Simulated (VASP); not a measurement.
An input for Quantum ESPRESSO's pw.x (written as the equivalent of a VASP run, and not itself run):

```
&CONTROL
  calculation = 'scf'
  pseudo_dir = './pseudo'
  outdir = './out'
  tprnfor = .true.
  tstress = .true.
/
&SYSTEM
  ibrav = 0
  nat = 8
  ntyp = 2
  ecutwfc = 80
  occupations = 'smearing'
  smearing = 'fermi-dirac'
  degauss = 0.00147
  input_dft = 'pbesol'
  noncolin = .true.
  lspinorb = .true.
/
&ELECTRONS
  conv_thr = 7.3e-08
  electron_maxstep = 100
/
ATOMIC_SPECIES
  Li 6.940 Li.upf
  Sb 121.760 Sb.upf
CELL_PARAMETERS angstrom
     4.6723200    0.0000000    0.0000000
    -2.3361600    4.0463480    0.0000000
     0.0000000    0.0000000    8.3031600
ATOMIC_POSITIONS crystal
  Li   0.3333330  0.6666670  0.9126300
  Li   0.6666670  0.3333330  0.0873700
  Li   0.6666670  0.3333330  0.4126300
  Li   0.3333330  0.6666670  0.5873700
  Li   0.0000000  0.0000000  0.2500000
  Li   0.0000000  0.0000000  0.7500000
  Sb   0.6666670  0.3333330  0.7500000
  Sb   0.3333330  0.6666670  0.2500000
K_POINTS automatic
  4 4 2 0 0 0
```

Question: Translate this input to VASP (INCAR, KPOINTS, POSCAR, choice of POTCAR).

Answer: One answer among several that fit: 
**POSCAR**
```
Li3Sb
1
    4.6723200000     0.0000000000     0.0000000000
   -2.3361600000     4.0463480000     0.0000000000
    0.0000000000     0.0000000000     8.3031600000
Li Sb
6 2
Direct
  0.3333330000   0.6666670000   0.9126300000
  0.6666670000   0.3333330000   0.0873700000
  0.6666670000   0.3333330000   0.4126300000
  0.3333330000   0.6666670000   0.5873700000
  0.0000000000   0.0000000000   0.2500000000
  0.0000000000   0.0000000000   0.7500000000
  0.6666670000   0.3333330000   0.7500000000
  0.3333330000   0.6666670000   0.2500000000
```

INCAR:
```
# general
SYSTEM        = Li3Sb
PREC          = Accurate
ENCUT         = 400   # plane-wave cut-off (eV)
LREAL         = .FALSE.   # projection in real space or not
LASPH         = .TRUE.   # aspherical one-centre terms

# electronic loop
EDIFF         = 1E-6
NELM          = 100
ALGO          = Normal   # blocked Davidson
LMAXMIX       = 4   # l cut-off of mixed one-centre charges

# smearing
ISMEAR        = -1   # Fermi-Dirac
SIGMA         = 0.02   # width (eV)

# functional
GGA           = PS
GGA_COMPAT    = .FALSE.

# spin
MAGMOM        = 24*0.0
LSORBIT       = .TRUE.
LNONCOLLINEAR = .TRUE.

# ions
ISIF          = 2

# output
LWAVE         = .FALSE.
LCHARG        = .FALSE.
LORBIT        = 11   # lm-projected
```

### KPOINTS
```
Automatic mesh
0
Gamma
4 4 2
0 0 0
```

POTCAR, in this order: Li_sv Sb (PBE.64 set). Program: vasp_ncl.

The two are equivalent in intent, not identical: the potentials are each code's own (VASP's PAW set, PseudoDojo norm-conserving files, fully relativistic, in pw.x), so ENCUT and ecutwfc are chosen apart and not converted; conv_thr bounds pw.x's estimated SCF error, while EDIFF bounds the energy change between steps.

The structure comes from a computed database's Li3Sb entry (P6_3/mmc); how it stands against other phases isn't given here. The cell was not relaxed at this level. The run is one of a series of settings (GGA_COMPAT = .FALSE., LNONCOLLINEAR = .TRUE., LSORBIT = .TRUE., MAGMOM = 0.0 0.0 0.0 0.0 0.0 0.0 0.0 0.0 0.0 0.0 0.0 0.0 0.0 0.0 0.0 0.0 0.0 0.0 0.0 0.0 0.0 0.0 0.0 0.0, program vasp_ncl against the base run), some of them coarse on purpose.
